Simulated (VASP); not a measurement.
# CoP (Fm-3m) in VASP: notebook, part 2 of 2

VASP 6.6.1.

## Step 3: Density of states, PBE, collinear spin, ferromagnetic start

File POSCAR:

```
CoP
1.0
    0.0000000000      2.3107900000      2.3107900000
    2.3107900000      0.0000000000      2.3107900000
    2.3107900000      2.3107900000      0.0000000000
Co P
1 1
Direct
    0.5000000000      0.5000000000      0.5000000000
    0.0000000000      0.0000000000      0.0000000000
```

File INCAR.step1:

```
SYSTEM = CoP
ALGO = Normal
EDIFF = 1E-6
ENCUT = 520
GGA = PE
ISIF = 2
ISMEAR = 0
ISPIN = 2
LASPH = .TRUE.
LCHARG = .TRUE.
LMAXMIX = 4
LREAL = .FALSE.
LWAVE = .FALSE.
MAGMOM = 2 0
NBANDS = 18
NELM = 120
PREC = Accurate
SIGMA = 0.02
```

File KPOINTS.step1:

```
k-points
0
G
  10 10 10
  0 0 0
```

File INCAR.step2:

```
SYSTEM = CoP
ALGO = Normal
EDIFF = 1E-6
ENCUT = 520
GGA = PE
ICHARG = 11
ISIF = 2
ISMEAR = -5
ISPIN = 2
LASPH = .TRUE.
LCHARG = .FALSE.
LMAXMIX = 4
LORBIT = 11
LREAL = .FALSE.
LWAVE = .FALSE.
MAGMOM = 2 0
NBANDS = 18
NEDOS = 1001
NELM = 120
PREC = Accurate
SIGMA = 0.02
```

File KPOINTS.step2:

```
k-points
0
G
  15 15 15
  0 0 0
```

Potentials or basis: VASP PAW PBE potentials, release 64 (Co, P).

Started as:

```sh
> cat potpaw_PBE.64/Co/POTCAR potpaw_PBE.64/P/POTCAR > POTCAR
> cp INCAR.step1 INCAR
> cp KPOINTS.step1 KPOINTS
> mpirun -np 1 vasp_std > vasp.out
> cp INCAR.step2 INCAR
> cp KPOINTS.step2 KPOINTS
> mpirun -np 1 vasp_std > vasp.out
```

It took 36 s on 1 thread of Intel Xeon Platinum 8488C (Sapphire Rapids), shared host; peak memory 0.2 GiB.

Results (log left out):

```
Net moment                                            : 0.04 μB per cell
Site moments                                          : Co +0.02; P -0.00 μB
Valence electrons inside the program's atomic spheres : Co 8.45; P 2.46
```

Levels at points of the mesh, in eV from the Fermi level:
Spin up:
```tsv
k point	band 4	band 5	band 6	band 7	band 8	band 9	band 10	band 11
(0.00, 0.00, 0.00)	-2.04	-2.02	-2.02	1.52	1.52	1.52	9.71	10.52
```
Spin down:
```tsv
k point	band 5	band 6	band 7	band 8	band 9	band 10
(0.00, 0.00, 0.00)	-1.98	-1.98	1.52	1.52	1.52	9.72
```

States per cell in windows of 1 eV (zero at the Fermi level; states under -8 eV left out):
| from (eV) | up | down | Co1_d_down | Co1_d_up | P2_p_down | P2_p_up | Co1_p_up | Co1_p_down |
| --- | --- | --- | --- | --- | --- | --- | --- | --- |
| -8.0 | 0.05 | 0.05 | 0.00 | 0.00 | 0.01 | 0.01 | 0.00 | 0.00 |
| -7.0 | 0.30 | 0.29 | 0.04 | 0.04 | 0.07 | 0.07 | 0.01 | 0.01 |
| -6.0 | 0.51 | 0.52 | 0.09 | 0.09 | 0.12 | 0.12 | 0.04 | 0.04 |
| -5.0 | 0.59 | 0.59 | 0.20 | 0.20 | 0.12 | 0.12 | 0.04 | 0.04 |
| -4.0 | 1.22 | 1.25 | 0.68 | 0.67 | 0.23 | 0.22 | 0.03 | 0.03 |
| -3.0 | 0.36 | 0.36 | 0.23 | 0.22 | 0.05 | 0.05 | 0.01 | 0.01 |
| -2.0 | 1.48 | 1.39 | 1.17 | 1.25 | 0.04 | 0.04 | 0.02 | 0.02 |
| -1.0 | 1.54 | 1.62 | 1.35 | 1.26 | 0.06 | 0.06 | 0.02 | 0.02 |
| 0.0 | 0.75 | 0.76 | 0.45 | 0.44 | 0.10 | 0.10 | 0.05 | 0.05 |
| 1.0 | 0.51 | 0.52 | 0.23 | 0.22 | 0.11 | 0.11 | 0.04 | 0.05 |
| 2.0 | 0.38 | 0.38 | 0.15 | 0.15 | 0.09 | 0.09 | 0.03 | 0.03 |
| 3.0 | 0.31 | 0.31 | 0.12 | 0.12 | 0.09 | 0.09 | 0.02 | 0.02 |
| 4.0 | 0.12 | 0.13 | 0.03 | 0.03 | 0.02 | 0.02 | 0.01 | 0.01 |
| 5.0 | 0.22 | 0.21 | 0.02 | 0.02 | 0.01 | 0.01 | 0.03 | 0.03 |
| 6.0 | 0.42 | 0.42 | 0.04 | 0.04 | 0.02 | 0.02 | 0.07 | 0.07 |
| 7.0 | 0.56 | 0.56 | 0.09 | 0.09 | 0.04 | 0.04 | 0.08 | 0.08 |

Caveat: the starting moments collapsed, and a magnetic state may lie lower; tetrahedron occupations give inexact forces and stress in metals.

## Step 4: Electric field gradients, PBE, collinear spin, ferromagnetic start

File INCAR:

```
SYSTEM = CoP
  ALGO = Fast
  EDIFF = 1E-8
  ENCUT = 520
  GGA = PE
  ISIF = 2
  ISMEAR = 0
  ISPIN = 2
  LASPH = .TRUE.
  LCHARG = .FALSE.
  LEFG = .TRUE.
  LMAXMIX = 4
  LORBIT = 11
  LREAL = .FALSE.
  LWAVE = .FALSE.
  MAGMOM = 2 0
  NELM = 100
  PREC = Accurate
  SIGMA = 0.02
```

File KPOINTS:

```
k-points
0
G
  10 10 10
  0 0 0
```

POSCAR is that of step 3.

Potentials or basis: VASP PAW PBE potentials, release 64 (Co, P).

Started as:

```sh
> cat potpaw_PBE.64/Co/POTCAR potpaw_PBE.64/P/POTCAR > POTCAR
> mpirun -np 1 vasp_std > vasp.out
```

OUTCAR:

```text
SYSTEM = CoP
   EDIFF = 1E-8
   ENCUT = 520
   GGA = PE
   ISIF = 2
   ISMEAR = 0
   ISPIN = 2
   LASPH = .TRUE.
   LORBIT = 11
   LREAL = .FALSE.
   NELM = 100
   PREC = Accurate

 ion  position               nearest neighbor table
   1  0.500  0.500  0.500-   2 2.31   2 2.31   2 2.31   2 2.31   2 2.31   2 2.31
   2  0.000  0.000  0.000-   1 2.31   1 2.31   1 2.31   1 2.31   1 2.31   1 2.31

  LATTYP: Found a face centered cubic cell.
 ALAT       =     4.6215800000

  Lattice vectors:

 A1 = (   0.0000000000,   2.3107900000,   2.3107900000)
 A2 = (   2.3107900000,   0.0000000000,   2.3107900000)
 A3 = (   2.3107900000,   2.3107900000,   0.0000000000)

Analysis of symmetry for initial positions (statically):
=====================================================================
 Subroutine PRICEL returns:
 Original cell was already a primitive cell.

 Routine SETGRP: Setting up the symmetry group for a
 face centered cubic supercell.

 Subroutine GETGRP returns: Found 48 space group operations
 (whereof 48 operations were pure point group operations)
[... 939 lines left out ...]
    total drift:                                0.000000     -0.000000      0.000000

  FREE ENERGIE OF THE ION-ELECTRON SYSTEM (eV)
  ---------------------------------------------------
  free  energy   TOTEN  =       -12.5392124308 eV

  energy  without entropy=      -12.5387460762  energy(sigma->0) =      -12.53897925

 Electric field gradients (V/A^2)
---------------------------------------------------------------------
 ion       V_xx      V_yy      V_zz      V_xy      V_xz      V_yz
---------------------------------------------------------------------
   1      -0.000    -0.000    -0.000    -0.001    -0.001    -0.001
   2       0.000     0.000    -0.000     0.000     0.000     0.000
---------------------------------------------------------------------

 Electric field gradients after diagonalization (V/A^2)
 (convention: |V_zz| > |V_xx| > |V_yy|)
----------------------------------------------------------------------
 ion       V_xx      V_yy      V_zz     asymmetry (V_yy - V_xx)/ V_zz
----------------------------------------------------------------------
   1       0.001     0.001    -0.002       0.000
   2      -0.000    -0.000     0.000       0.000
----------------------------------------------------------------------

           NMR quadrupolar parameters

 Cq : quadrupolar parameter    Cq=e*Q*V_zz/h
 eta: asymmetry parameters     (V_yy - V_xx)/ V_zz
 Q  : nuclear electric quadrupole moment in mb (millibarn)
----------------------------------------------------------------------
 ion       Cq(MHz)       eta       Q (mb)
----------------------------------------------------------------------
   1      -0.000       0.000       1.000
   2       0.000       0.000       1.000
----------------------------------------------------------------------

 total charge

# of ion       s       p       d       tot
------------------------------------------
    1        0.466   0.474   7.512   8.453
    2        1.037   1.417   0.000   2.454
--------------------------------------------------
tot          1.504   1.891   7.512  10.907

 magnetization (x)

# of ion       s       p       d       tot
------------------------------------------
    1        0.003   0.002   0.029   0.034
    2        0.000   0.001   0.000   0.001
--------------------------------------------------
tot          0.003   0.003   0.029   0.035
```

Wall time 20 s (1 thread of Intel Xeon Platinum 8488C (Sapphire Rapids), shared host); peak memory 0.16 GiB.

Results:

| Property | Result |
| --- | --- |
| Free energy | -12.5392 eV |
| Pressure | -0.2 GPa |
| Band gap on the k mesh | none (metal or under the smearing width) |
| Net moment | 0.04 μB per cell |
| Site moments | Co +0.03; P +0.00 μB |
| Valence electrons inside the program's atomic spheres | Co 8.45; P 2.45 |

Levels at points of the mesh, in eV from the Fermi level:
Spin up:
| k point | band 4 | band 5 | band 6 | band 7 | band 8 | band 9 | band 10 | band 11 |
| --- | --- | --- | --- | --- | --- | --- | --- | --- |
| (0.00, 0.00, 0.00) | -2.01 | -1.98 | -1.98 | 1.55 | 1.55 | 1.55 | 9.75 | 10.55 |
| (0.50, 0.00, 0.00) | -3.76 | -0.98 | -0.98 | -0.41 | 4.50 | 4.50 | 5.47 | 6.68 |
| (0.50, 0.50, 0.00) | -1.77 | -1.77 | -1.52 | -0.73 | -0.73 | 0.03 | 3.49 | 7.00 |
Spin down:
```tsv
k point	band 4	band 5	band 6	band 7	band 8	band 9	band 10	band 11
(0.00, 0.00, 0.00)	-1.99	-1.94	-1.94	1.56	1.56	1.56	9.75	10.56
(0.50, 0.00, 0.00)	-3.73	-0.96	-0.96	-0.39	4.53	4.53	5.47	6.69
(0.50, 0.50, 0.00)	-1.76	-1.76	-1.48	-0.71	-0.71	0.07	3.51	7.01
```

Electric field gradients, principal values (V/Å²):
| atom | Vxx | Vyy | Vzz |
| --- | --- | --- | --- |
| 1 Co | 0.001 | 0.001 | -0.002 |
| 2 P | 0.000 | 0.000 | 0.000 |

Caveat: the starting moments collapsed, and a magnetic state may lie lower.
